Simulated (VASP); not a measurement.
CaSe (rock salt):

```yaml
crystal:
  lattice:
    - [0.00000, 2.96000, 2.96000]
    - [2.96000, 0.00000, 2.96000]
    - [2.96000, 2.96000, 0.00000]
  atoms:
    - { symbol: Ca, position: [0.00000, 0.00000, 0.00000] }
    - { symbol: Se, position: [0.50000, 0.50000, 0.50000] }
```

The lowest empty band near X, direction across the valley's axis, from PBE with spin-orbit coupling in VASP (PAW); its two spin partners are averaged. The gap over the points computed is 1.90 eV, and the next band on that side lies 3.01 eV away at the edge.

Settings: 400 eV cut-off, 9×9×9 Γ-centred mesh, Gaussian smearing of 0.050 eV, potentials Ca_sv Se.

```tsv
distance from the edge in k (1/Å)	distance in energy (meV)
0.018	4.3
0.025	8.4
0.035	16.3
0.050	33.2
0.070	64.6
```

### Question
Fit a parabola, E = ħ²k²/2m* (ħ²/2m0 = 3.810 eV Å²), by least squares in E and predict the row at 0.095 1/Å. How far does the run depart from it?

### Answer
The electron mass is m* = 0.288 m0, and so 119.2 meV. The run gave 117.6 meV, -1.6 meV from the fit: away from the edge the band rises a little more slowly than a parabola.

Left out are points under 3 meV from the edge, since the levels carry 0.1 meV, and points farther than half the way to the next band.

The compound is CaSe in the rock salt structure. The cell was not relaxed at this level.
